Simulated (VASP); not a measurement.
VASP runs on FeCo (space group Pm-3m) share one base input (LDA (Ceperley-Alder, Perdew-Zunger), plane waves, VASP's LDA PAW potentials (set 64)) and change the settings named in each case.

### KPOINTS
```
Regular mesh
0
G
 15 15 15
```

INCAR:
```
ALGO = Normal
EDIFF = 1E-6
ENCUT = 300
ISIF = 2
ISMEAR = -1
ISPIN = 2
LASPH = .True.
LCHARG = .False.
LMAXMIX = 4
LORBIT = 11
LREAL = .False.
LWAVE = .False.
NELM = 100
PREC = Accurate
SIGMA = 0.1
SYSTEM = FeCo
```

File POSCAR:
```
FeCo
1
    2.8086520000     0.0000000000     0.0000000000
    0.0000000000     2.8086520000     0.0000000000
    0.0000000000     0.0000000000     2.8086520000
Fe Co
1 1
Direct
  0.0000000000   0.0000000000   0.0000000000
  0.5000000000   0.5000000000   0.5000000000
```

POTCAR, in this order: Fe Co (LDA.64 set). Program: vasp_std. The INCAR's line for the spin-polarised start is left out here.

| change | E(σ→0) (eV/atom) | pressure (GPa) | moment (μB) | −TS (eV) |
|---|---|---|---|---|
| base run | -8.6272 | -11.45 | 4.30 | -0.0608 |
| KPOINTS 1×1×1 Γ-centred mesh | -11.8301 | -34.68 | 4.99 | -0.0069 |
| KPOINTS 2×2×2 Γ-centred mesh | -7.6013 | -2.96 | 4.30 | -0.1334 |
| KPOINTS 3×3×3 Γ-centred mesh | -8.7515 | -12.47 | 4.35 | -0.0483 |
| KPOINTS 4×4×4 Γ-centred mesh | -8.5618 | -8.02 | 4.67 | -0.0676 |
| KPOINTS 5×5×5 Γ-centred mesh | -8.6474 | -10.40 | 4.43 | -0.0517 |
| KPOINTS 7×7×7 Γ-centred mesh | -8.6334 | -12.05 | 4.25 | -0.0588 |
| KPOINTS 8×8×8 Γ-centred mesh | -8.6216 | -11.28 | 4.32 | -0.0638 |
| KPOINTS 9×9×9 Γ-centred mesh | -8.6319 | -11.88 | 4.29 | -0.0559 |
| KPOINTS 11×11×11 Γ-centred mesh | -8.6285 | -11.43 | 4.31 | -0.0593 |
| KPOINTS 13×13×13 Γ-centred mesh | -8.6274 | -11.50 | 4.29 | -0.0609 |
| KPOINTS 18×18×18 Γ-centred mesh | -8.6266 | -11.33 | 4.31 | -0.0616 |
| KPOINTS 23×23×23 Γ-centred mesh | -8.6268 | -11.38 | 4.30 | -0.0613 |
The pressures include the uncorrected Pulay stress of the 300 eV cutoff, which a denser k-mesh doesn't remove. The moment and −TS are per cell of two atoms. The run has a ferromagnetic start.

The structure comes from a computed database's FeCo entry; how it stands against other phases isn't given here. The cell was not relaxed at this level, its lattice was scaled by up to 2.5 %. The spin order is the one that the start imposed; others were not tried in this run.
